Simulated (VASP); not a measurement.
# SrNbO3 (Pm-3m) in VASP: single point with PBEsol

Aim: the single point of SrNbO3 with PBEsol.

All numbers are computed with VASP 6.6.1; they aren't measurements. Logs are shortened: lines on timing, memory, paths and dates and some standing lists are left out, and cuts for length are marked.

## (1) The cell of the first run

It takes space group Pm-3m (No. 221, cubic). Conventional cell: a = 4.030 Å, b = 4.030 Å, c = 4.030 Å, α = 90.00°, β = 90.00°, γ = 90.00°. Sr (site symmetry m-3m) has 12 O at 2.85 Å and 8 Nb at 3.49 Å within 3.8 Å. Within 2.7 Å of Nb (site symmetry m-3m) lie 6 O at 2.02 Å. O (site symmetry 4/mmm) has 2 Nb at 2.02 Å within 2.7 Å.

## (2) Single point, PBEsol

The input, INCAR:

```
SYSTEM = SrNbO3
PREC = Accurate ; ENCUT = 600
EDIFF = 1E-6 ; ISMEAR = 0
SIGMA = 0.1 ; LREAL = .False.
LASPH = .True. ; NELM = 120
ALGO = Normal ; ISIF = 2
LWAVE = .False. ; LCHARG = .False.
GGA = PS ; NBANDS = 28
GGA_COMPAT = .False.
```

The input, KPOINTS:

```
regular mesh
0
Gamma
  10 10 10
  0 0 0
```

The input, POSCAR:

```
SrNbO3
1.0
    4.0300000000      0.0000000000      0.0000000000
    0.0000000000      4.0300000000      0.0000000000
    0.0000000000      0.0000000000      4.0300000000
Sr Nb O
1 1 3
Direct
    0.0000000000      0.0000000000      0.0000000000
    0.5000000000      0.5000000000      0.5000000000
    0.5000000000      0.5000000000      0.0000000000
    0.0000000000      0.5000000000      0.5000000000
    0.5000000000      0.0000000000      0.5000000000
```

Potentials or basis: VASP PAW PBE potentials, release 64 (Sr_sv, Nb_sv, O).

Command:

```bash
cat potpaw_PBE.64/Sr_sv/POTCAR potpaw_PBE.64/Nb_sv/POTCAR potpaw_PBE.64/O/POTCAR > POTCAR
mpirun -np 1 vasp_std > vasp.out
```

OUTCAR:

```text
SYSTEM = SrNbO3
   PREC = Accurate
   ENCUT = 600
   EDIFF = 1E-6
   ISMEAR = 0
   LREAL = .False.
   LASPH = .True.
   NELM = 120
   ISIF = 2
   GGA = PS

 ion  position               nearest neighbor table
   1  0.000  0.000  0.000-   3 2.85   4 2.85   5 2.85   4 2.85   5 2.85   3 2.85   4 2.85   4 2.85
                             3 2.85   5 2.85   5 2.85   3 2.85   2 3.49   2 3.49   2 3.49   2 3.49
   2  0.500  0.500  0.500-   3 2.02   4 2.02   5 2.02   3 2.02   5 2.02   4 2.02   1 3.49   1 3.49
                             1 3.49   1 3.49   1 3.49   1 3.49   1 3.49   1 3.49
   3  0.500  0.500  0.000-   2 2.02   2 2.02   1 2.85   1 2.85   1 2.85   1 2.85
   4  0.000  0.500  0.500-   2 2.02   2 2.02   1 2.85   1 2.85   1 2.85   1 2.85
   5  0.500  0.000  0.500-   2 2.02   2 2.02   1 2.85   1 2.85   1 2.85   1 2.85

  LATTYP: Found a simple cubic cell.
 ALAT       =     4.0300000000

  Lattice vectors:

 A1 = (   4.0300000000,   0.0000000000,   0.0000000000)
 A2 = (   0.0000000000,   4.0300000000,   0.0000000000)
 A3 = (   0.0000000000,   0.0000000000,   4.0300000000)

Analysis of symmetry for initial positions (statically):
=====================================================================
 Subroutine PRICEL returns:
 Original cell was already a primitive cell.

 Routine SETGRP: Setting up the symmetry group for a
 simple cubic supercell.

 Subroutine GETGRP returns: Found 48 space group operations
 (whereof 48 operations were pure point group operations)
 out of a pool of 48 trial point group operations.

The static configuration has the point symmetry O_h .

Analysis of symmetry for dynamics (positions and initial velocities):
=====================================================================
 Subroutine PRICEL returns:
 Original cell was already a primitive cell.

 Routine SETGRP: Setting up the symmetry group for a
 simple cubic supercell.

 Subroutine GETGRP returns: Found 48 space group operations
 (whereof 48 operations were pure point group operations)
 out of a pool of 48 trial point group operations.

The dynamic configuration has the point symmetry O_h .

 Subroutine INISYM returns: Found 48 space group operations
 (whereof 48 operations are pure point group operations),
 and found     1 'primitive' translations

----------------------------------------------------------------------------------------

                                     Primitive cell

[... 96 lines left out ...]
   EDIFF  = 0.1E-05   stopping-criterion for ELM
   LREAL  =      F    real-space projection
   EDIFFG = 0.1E-04   stopping-criterion for IOM
   NSW    =      0    number of steps for IOM
   IBRION =     -1    ionic relax: 0-MD 1-quasi-New 2-CG
   NFREE  =      0    steps in history (QN), initial steepest desc. (CG)
   ISIF   =      2    stress and relaxation
   ISYM   =      2    0-nonsym 1-usesym 2-fastsym
   POTIM  = 0.5000    time-step for ionic-motion
   TEBEG  =    0.0;   TEEND  =   0.0 temperature during run
   PSTRESS=    0.0 pullay stress
   NELECT =      41.0000    total number of electrons
   NUPDOWN=      -1.0000    fix difference up-down
   EMIN   =  10.00;   EMAX   =-10.00  energy-range for DOS
   EFERMI =   0.00;   METHOD = LEGACY
   ISMEAR =     0;   SIGMA  =   0.10  broadening in eV -4-tet -1-fermi 0-gaus
   EFERMI_NEDOS =   21; number of points for ismear=-14 and -15
   IALGO  =     38    algorithm
   IMIX   =      4    mixing-type and parameters
     AMIX     =   0.40;   BMIX     =  1.00
     AMIX_MAG =   1.60;   BMIX_MAG =  1.00
  volume/ion in A,a.u.               =      13.09        88.34
  Fermi-wavevector in a.u.,A,eV,Ry     =   1.400762  2.647057 26.696463  1.962135
  Thomas-Fermi vector in A             =   2.523691
   LORBIT       =      0    0 simple, 1 ext, 2 COOP (PROOUT), +10 PAW based schemes
   GGA     = PS    functional components
   LHFCALC =     F    Hartree Fock is set to
   AEXX    =    0.0000 exact exchange contribution
   IVDW    =     0    specifies the selected vdW correction
   LEPSILON=     F    determine dielectric tensor
   LRPA    =     F    only Hartree local field effects (RPA)
 non-spin polarized calculation
 Gauss-broadening in eV      SIGMA  =   0.10
  energy-cutoff  :      600.00
  volume of cell :       65.45
 maximum number of plane-waves:      2272
   NGX = 17   NGY = 17   NGZ = 17

 number of electron      41.0000012 magnetization

 Free energy of the ion-electron system (eV)
  ---------------------------------------------------
  ext. energy  EPLUGINS =         0.00000000
  ---------------------------------------------------
  free energy    TOTEN  =       -43.08148859 eV

  energy without entropy =      -43.07245431  energy(sigma->0) =      -43.07697145

 E-fermi :   7.6428     XC(G=0): -11.3437

 val. band max:        7.6153306670   @ k =   0.5000   0.2000   0.0000
 cond. band min:       7.6553963870   @ k =   0.2000   0.2000   0.1000
 fundamental gap:      0.0400657200
 Fermi energy:         7.6428455210

 k-point     1 :       0.0000    0.0000    0.0000
  band No.  band energies     occupation
      1     -48.8990      2.00000
      2     -28.6979      2.00000
      3     -25.1275      2.00000
      4     -25.1275      2.00000
      5     -25.1275      2.00000
      6     -12.8665      2.00000
[... 733 lines left out ...]
     27      11.2651      0.00000
     28      12.2346      0.00000

 [... further k-points ...]

------------------------ aborting loop because EDIFF is reached ----------------------------------------

  FORCE on cell =-STRESS in cart. coord.  units (eV):
  Direction    XX          YY          ZZ          XY          YZ          ZX
  --------------------------------------------------------------------------------------
  -------------------------------------------------------------------------------------
  Total       -0.7325472     -0.7325472     -0.7325472      0.0000000      0.0000000     -0.0000000
  in kB      -17.9320966    -17.9320966    -17.9320966      0.0000000      0.0000000     -0.0000000
  external PRESSURE =     -17.9320966 kB  Pullay stress =       0.0000000 kB

 VOLUME and BASIS-vectors are now :
 -----------------------------------------------------------------------------
  energy-cutoff  :      600.00
  volume of cell :       65.45
      direct lattice vectors                 reciprocal lattice vectors
     4.030000000  0.000000000  0.000000000     0.248138958  0.000000000  0.000000000
     0.000000000  4.030000000  0.000000000     0.000000000  0.248138958  0.000000000
     0.000000000  0.000000000  4.030000000     0.000000000  0.000000000  0.248138958

 POSITION                                       TOTAL-FORCE (eV/Angst)
 -----------------------------------------------------------------------------------
      0.00000      0.00000      0.00000         0.000000      0.000000      0.000000
      2.01500      2.01500      2.01500         0.000000      0.000000      0.000000
      2.01500      2.01500      0.00000         0.000000      0.000000      0.000000
      0.00000      2.01500      2.01500         0.000000      0.000000      0.000000
      2.01500      0.00000      2.01500         0.000000      0.000000      0.000000
 -----------------------------------------------------------------------------------
    total drift:                                0.000000     -0.000000     -0.000000

  FREE ENERGIE OF THE ION-ELECTRON SYSTEM (eV)
  ---------------------------------------------------
  free  energy   TOTEN  =       -43.0814885916 eV

  energy  without entropy=      -43.0724543150  energy(sigma->0) =      -43.07697145
```

OSZICAR:

```text
N       E                     dE             d eps       ncg     rms          rms(c)
DAV:   1     0.386076975698E+03    0.38608E+03   -0.24677E+04  3136   0.164E+03
DAV:   2    -0.199945969494E+02   -0.40607E+03   -0.39557E+03  3900   0.475E+02
DAV:   3    -0.481134632659E+02   -0.28119E+02   -0.27833E+02  5060   0.113E+02
DAV:   4    -0.492288572026E+02   -0.11154E+01   -0.11107E+01  4960   0.183E+01
DAV:   5    -0.492522396204E+02   -0.23382E-01   -0.23361E-01  4660   0.234E+00    0.196E+01
DAV:   6    -0.432327329556E+02    0.60195E+01   -0.33213E+01  4784   0.362E+01    0.120E+01
DAV:   7    -0.431107617877E+02    0.12197E+00   -0.22587E+00  4436   0.977E+00    0.796E+00
DAV:   8    -0.430842037092E+02    0.26558E-01   -0.32833E-01  4608   0.448E+00    0.672E-01
DAV:   9    -0.430810946601E+02    0.31090E-02   -0.46359E-02  5164   0.127E+00    0.470E-01
DAV:  10    -0.430814430537E+02   -0.34839E-03   -0.49727E-03  4928   0.578E-01    0.182E-01
DAV:  11    -0.430814622527E+02   -0.19199E-04   -0.65559E-04  4660   0.235E-01    0.635E-02
DAV:  12    -0.430814901468E+02   -0.27894E-04   -0.14131E-04  4576   0.915E-02    0.176E-02
DAV:  13    -0.430814888835E+02    0.12633E-05   -0.14530E-05  4700   0.341E-02    0.149E-02
DAV:  14    -0.430814885916E+02    0.29192E-06   -0.18347E-06  3496   0.108E-02
   1 F= -.43081489E+02 E0= -.43076971E+02  d E =-.903428E-02
```

Run time: 2.1 min. Hardware: 1 thread of Intel Xeon 8481C, shared host; peak memory 0.26 GiB.

What came out:

* Free energy: -43.0815 eV
* Pressure: -1.8 GPa
* Band gap on the k mesh: zero (an odd number of electrons rules out a gap without spin polarisation)

Caveat: the PAW data sets were made with another functional, which shifts forces and pressure a little; an odd number of electrons without spin polarisation forces a metal; a magnetic or distorted state may lie lower.

The gap in the log of VASP goes by the Fermi energy; the results here count the filled bands.